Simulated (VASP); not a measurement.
# YP (F-43m) in VASP: single point with PBE

Aim: the single point of YP with PBE.

Program: VASP 6.6.1. These are calculated values, not measurements. Logs are shortened: lines on timing, memory, paths and dates and some standing lists are left out, and cuts for length are marked.

### Step 1. The cell of the first run

The structure is cubic, space group F-43m (No. 216). The conventional cell has a = 6.290 Å, b = 6.290 Å, c = 6.290 Å, α = 90.00°, β = 90.00°, γ = 90.00°. Y (site symmetry -43m) has 4 P at 2.72 Å within 3.6 Å. Within 3.6 Å of P (site symmetry -43m) lie 4 Y at 2.72 Å.

### Step 2. Single point, PBE, non-collinear spin, zero start, spin-orbit coupling

File INCAR:

```
PREC     = Accurate       # precision mode
ENCUT    = 500            # plane-wave cutoff, eV
EDIFF    = 1E-6           # SCF threshold, eV
ISMEAR   = 0              # smearing method
SIGMA    = 0.01           # smearing width, eV
LREAL    = False          # projectors in reciprocal space
LASPH    = True           # aspherical terms in the spheres
NELM     = 200            # most SCF steps
ALGO     = Normal         # electronic algorithm
ISIF     = 2              # what is computed and relaxed
LWAVE    = False          # write WAVECAR
LCHARG   = False          # write CHGCAR
MAGMOM   = 0 0 0 0 0 0    # initial moments
LORBIT   = 11             # projections on sites
LSORBIT  = True           # spin-orbit coupling
GGA_COMPAT= False        
LORBMOM  = True         
LMAXMIX  = 4              # l up to which the mixer works
GGA      = PE             # functional
NBANDS   = 28             # bands
```

File KPOINTS:

```
Automatic mesh
0
Gamma
  4 4 4
```

File POSCAR:

```
YP
1.0
    0.0000000000      3.1448956124      3.1448956124
    3.1448956124      0.0000000000      3.1448956124
    3.1448956124      3.1448956124      0.0000000000
Y P
1 1
Direct
    0.0000000000      0.0000000000      0.0000000000
    0.2500000000      0.2500000000      0.2500000000
```

Potentials or basis: VASP PAW PBE potentials, release 64 (Y_sv, P).

Launch:

```sh
$ cat potpaw_PBE.64/Y_sv/POTCAR potpaw_PBE.64/P/POTCAR > POTCAR
$ mpirun -np 1 vasp_ncl > vasp.out
```

OUTCAR:

```text
PREC = Accurate
   ENCUT = 500
   EDIFF = 1E-6
   ISMEAR = 0
   LREAL = False
   LASPH = True
   NELM = 200
   ISIF = 2
   LORBIT = 11
   LSORBIT = True
   GGA = PE

 ion  position               nearest neighbor table
   1  0.000  0.000  0.000-   2 2.72   2 2.72   2 2.72   2 2.72
   2  0.250  0.250  0.250-   1 2.72   1 2.72   1 2.72   1 2.72

  LATTYP: Found a face centered cubic cell.
 ALAT       =     6.2897912248

  Lattice vectors:

 A1 = (   0.0000000000,   3.1448956124,   3.1448956124)
 A2 = (   3.1448956124,   0.0000000000,   3.1448956124)
 A3 = (   3.1448956124,   3.1448956124,   0.0000000000)

Analysis of symmetry for initial positions (statically):
=====================================================================
 Subroutine PRICEL returns:
 Original cell was already a primitive cell.

 Routine SETGRP: Setting up the symmetry group for a
 face centered cubic supercell.

 Subroutine GETGRP returns: Found 24 space group operations
 (whereof 24 operations were pure point group operations)
 out of a pool of 48 trial point group operations.

The static configuration has the point symmetry T_d .

Analysis of symmetry for dynamics (positions and initial velocities):
=====================================================================
 Subroutine PRICEL returns:
 Original cell was already a primitive cell.

 Routine SETGRP: Setting up the symmetry group for a
 face centered cubic supercell.

 Subroutine GETGRP returns: Found 24 space group operations
 (whereof 24 operations were pure point group operations)
 out of a pool of 48 trial point group operations.

The dynamic configuration has the point symmetry T_d .

Analysis of structural, dynamic, and magnetic symmetry:
=====================================================================
 Subroutine PRICEL returns:
 Original cell was already a primitive cell.

 Routine SETGRP: Setting up the symmetry group for a
 face centered cubic supercell.

 Subroutine GETGRP returns: Found 24 space group operations
 (whereof 24 operations were pure point group operations)
 out of a pool of 48 trial point group operations.

The overall configuration has the point symmetry T_d .

 Subroutine INISYM returns: Found 24 space group operations
 (whereof 24 operations are pure point group operations),
 and found     1 'primitive' translations

----------------------------------------------------------------------------------------

                                     Primitive cell

  volume of cell :      62.2084

  direct lattice vectors                    reciprocal lattice vectors
     0.000000000  3.144895612  3.144895612    -0.158987789  0.158987789  0.158987789
     3.144895612  0.000000000  3.144895612     0.158987789 -0.158987789  0.158987789
     3.144895612  3.144895612  0.000000000     0.158987789  0.158987789 -0.158987789

  length of vectors
     4.447554027  4.447554027  4.447554027     0.275374928  0.275374928  0.275374928

  position of ions in fractional coordinates (direct lattice)
     0.000000000  0.000000000  0.000000000
     0.250000000  0.250000000  0.250000000

  ion indices of the primitive-cell ions
   primitive index   ion index
                 1           1
                 2           2

----------------------------------------------------------------------------------------

 KPOINTS: Automatic mesh

Automatic generation of k-mesh.
 Grid dimensions read from file:
 generate k-points for:    4    4    4

 Generating k-lattice:

  Cartesian coordinates                     Fractional coordinates (reciprocal lattice)
    -0.039746947  0.039746947  0.039746947     0.250000000  0.000000000  0.000000000
     0.039746947 -0.039746947  0.039746947     0.000000000  0.250000000  0.000000000
     0.039746947  0.039746947 -0.039746947     0.000000000  0.000000000  0.250000000

  Length of vectors
     0.068843732  0.068843732  0.068843732

  Shift w.r.t. Gamma in fractional coordinates (k-lattice)
     0.000000000  0.000000000  0.000000000

 Subroutine IBZKPT returns following result:
 ===========================================

 Found     10 irreducible k-points:
[... 48 lines left out ...]
   IALGO  =     38    algorithm
   IMIX   =      4    mixing-type and parameters
     AMIX     =   0.40;   BMIX     =  1.00
     AMIX_MAG =   1.60;   BMIX_MAG =  1.00
  volume/ion in A,a.u.               =      31.10       209.90
  Fermi-wavevector in a.u.,A,eV,Ry     =   1.041115  1.967422 14.747625  1.083920
  Thomas-Fermi vector in A             =   2.175721
   LORBIT       =     11    0 simple, 1 ext, 2 COOP (PROOUT), +10 PAW based schemes
   GGA     = PE    functional components
   LHFCALC =     F    Hartree Fock is set to
   AEXX    =    0.0000 exact exchange contribution
   IVDW    =     0    specifies the selected vdW correction
   LEPSILON=     F    determine dielectric tensor
   LRPA    =     F    only Hartree local field effects (RPA)
 Gauss-broadening in eV      SIGMA  =   0.01
  energy-cutoff  :      500.00
  volume of cell :       62.21
 maximum number of plane-waves:      3208
   NGX = 17   NGY = 17   NGZ = 17

 number of electron      16.0000001 magnetization       0.0000000      0.0000000     -0.0000000

 number of electron      16.0000001 magnetization      -0.0000000     -0.0000000     -0.0000000

 number of electron      16.0000001 magnetization       0.0000000      0.0000000      0.0000000

 number of electron      16.0000001 magnetization      -0.0000000     -0.0000000      0.0000000

 Free energy of the ion-electron system (eV)
  ---------------------------------------------------
  ext. energy  EPLUGINS =         0.00000000
  ---------------------------------------------------
  free energy    TOTEN  =       -14.08939285 eV

  energy without entropy =      -14.08939285  energy(sigma->0) =      -14.08939285

 E-fermi :   1.5559     XC(G=0):  -8.4950

 val. band max:        1.4564784562   @ k =   0.5000   0.5000   0.0000
 cond. band min:       3.0856736730   @ k =   0.5000   0.5000   0.0000
 fundamental gap:      1.6291952168
 Fermi energy:         1.5558813154

 k-point     1 :       0.0000    0.0000    0.0000
  band No.  band energies     occupation
      1     -40.1662      1.00000
      2     -40.1662      1.00000
      3     -21.0852      1.00000
      4     -21.0852      1.00000
      5     -19.6760      1.00000
      6     -19.6760      1.00000
[... 299 lines left out ...]
     27      10.2674      0.00000
     28      10.2685      0.00000

------------------------ aborting loop because EDIFF is reached ----------------------------------------

  FORCE on cell =-STRESS in cart. coord.  units (eV):
  Direction    XX          YY          ZZ          XY          YZ          ZX
  --------------------------------------------------------------------------------------
  -------------------------------------------------------------------------------------
  Total       -0.0277553     -0.0277553     -0.0277553     -0.0000000      0.0000000      0.0000000
  in kB       -0.7148392     -0.7148392     -0.7148392     -0.0000000      0.0000000      0.0000000
  external PRESSURE =      -0.7148392 kB  Pullay stress =       0.0000000 kB

 VOLUME and BASIS-vectors are now :
 -----------------------------------------------------------------------------
  energy-cutoff  :      500.00
  volume of cell :       62.21
      direct lattice vectors                 reciprocal lattice vectors
     0.000000000  3.144895612  3.144895612    -0.158987789  0.158987789  0.158987789
     3.144895612  0.000000000  3.144895612     0.158987789 -0.158987789  0.158987789
     3.144895612  3.144895612  0.000000000     0.158987789  0.158987789 -0.158987789

 POSITION                                       TOTAL-FORCE (eV/Angst)
 -----------------------------------------------------------------------------------
      0.00000      0.00000      0.00000        -0.000000     -0.000000     -0.000000
      1.57245      1.57245      1.57245         0.000000      0.000000      0.000000
 -----------------------------------------------------------------------------------
    total drift:                                0.000000      0.000000      0.000000

  FREE ENERGIE OF THE ION-ELECTRON SYSTEM (eV)
  ---------------------------------------------------
  free  energy   TOTEN  =       -14.0893928453 eV

  energy  without entropy=      -14.0893928453  energy(sigma->0) =      -14.08939285

 orbital moment (x)

 # of ion     p       d       f       tot
 ------------------------------------------------
  1        -0.000   0.000   0.000  -0.000
  2        -0.000   0.000   0.000  -0.000
 ------------------------------------------------
           -0.000   0.000   0.000  -0.000

 orbital moment (y)

 # of ion     p       d       f       tot
 ------------------------------------------------
  1        -0.000   0.000  -0.000  -0.000
  2         0.000   0.000   0.000   0.000
 ------------------------------------------------
           -0.000   0.000  -0.000  -0.000

 orbital moment (z)

 # of ion     p       d       f       tot
 ------------------------------------------------
  1         0.000  -0.000  -0.000  -0.000
  2         0.000   0.000   0.000   0.000
 ------------------------------------------------
            0.000  -0.000  -0.000  -0.000

 Spin-Orbit-Coupling matrix elements

 Ion:    1  E_soc:     -0.0964327
 l=   1
     0.0000000    -0.0158735    -0.0158735
    -0.0158735     0.0000000    -0.0158735
    -0.0158735    -0.0158735     0.0000000
 l=   2
     0.0000000    -0.0000663     0.0000000    -0.0000663    -0.0001324
    -0.0000663     0.0000000    -0.0000993    -0.0000663    -0.0000331
     0.0000000    -0.0000993     0.0000000    -0.0000993     0.0000000
    -0.0000663    -0.0000663    -0.0000993     0.0000000    -0.0000331
    -0.0001324    -0.0000331     0.0000000    -0.0000331     0.0000000
 l=   3
     0.0000000     0.0000000     0.0000000     0.0000000     0.0000000     0.0000000     0.0000000
     0.0000000     0.0000000     0.0000000     0.0000000     0.0000000     0.0000000     0.0000000
     0.0000000     0.0000000     0.0000000     0.0000000     0.0000000    -0.0000000     0.0000000
     0.0000000     0.0000000     0.0000000     0.0000000     0.0000000     0.0000000     0.0000000
     0.0000000     0.0000000     0.0000000     0.0000000     0.0000000    -0.0000000     0.0000000
     0.0000000     0.0000000    -0.0000000     0.0000000    -0.0000000     0.0000000     0.0000000
     0.0000000     0.0000000     0.0000000     0.0000000     0.0000000     0.0000000     0.0000000

 Ion:    2  E_soc:     -0.0010724
 l=   1
     0.0000000    -0.0001787    -0.0001787
    -0.0001787     0.0000000    -0.0001787
    -0.0001787    -0.0001787     0.0000000
 l=   2
     0.0000000     0.0000000     0.0000000     0.0000000     0.0000000
     0.0000000     0.0000000     0.0000000     0.0000000     0.0000000
     0.0000000     0.0000000     0.0000000     0.0000000     0.0000000
     0.0000000     0.0000000     0.0000000     0.0000000     0.0000000
     0.0000000     0.0000000     0.0000000     0.0000000     0.0000000
 l=   3
     0.0000000     0.0000000     0.0000000     0.0000000     0.0000000     0.0000000     0.0000000
     0.0000000     0.0000000     0.0000000     0.0000000     0.0000000     0.0000000     0.0000000
     0.0000000     0.0000000     0.0000000     0.0000000     0.0000000     0.0000000     0.0000000
     0.0000000     0.0000000     0.0000000     0.0000000     0.0000000     0.0000000     0.0000000
     0.0000000     0.0000000     0.0000000     0.0000000     0.0000000     0.0000000     0.0000000
     0.0000000     0.0000000     0.0000000     0.0000000     0.0000000     0.0000000     0.0000000
     0.0000000     0.0000000     0.0000000     0.0000000     0.0000000     0.0000000     0.0000000

 total charge

# of ion       s       p       d       f       tot
--------------------------------------------------
    1        2.209   6.324   0.931   0.038   9.502
    2        1.028   1.568   0.000   0.000   2.595
--------------------------------------------------
tot          3.237   7.892   0.931   0.038  12.097

 magnetization (x)

# of ion       s       p       d       f       tot
--------------------------------------------------
    1        0.000  -0.000   0.000  -0.000  -0.000
    2       -0.000  -0.000   0.000   0.000  -0.000
--------------------------------------------------
tot         -0.000  -0.000   0.000  -0.000  -0.000

 magnetization (y)

# of ion       s       p       d       f       tot
--------------------------------------------------
    1        0.000   0.000   0.000   0.000   0.000
    2        0.000   0.000   0.000   0.000   0.000
--------------------------------------------------
tot          0.000   0.000   0.000   0.000   0.000

 magnetization (z)

# of ion       s       p       d       f       tot
--------------------------------------------------
    1        0.000  -0.000  -0.000  -0.000  -0.000
    2       -0.000  -0.000   0.000   0.000  -0.000
--------------------------------------------------
tot         -0.000  -0.000  -0.000  -0.000  -0.000
```

It took 43 s on 1 thread of Intel Xeon (Emerald Rapids), shared host; peak memory 0.32 GiB.

Results:

```
Free energy                                           : -14.0894 eV
Pressure                                              : -0.1 GPa
Net moment                                            : 0.00 μB per cell
Valence electrons inside the program's atomic spheres : Y 9.50; P 2.60
```

Moments on the atoms (μB; x, y, z):
```
Y   0.00 0.00 0.00
P   0.00 0.00 0.00
```

Caveat: the k points lie up to 0.43 Å⁻¹ apart; the structure was generated, so it needn't be the stable form of YP.
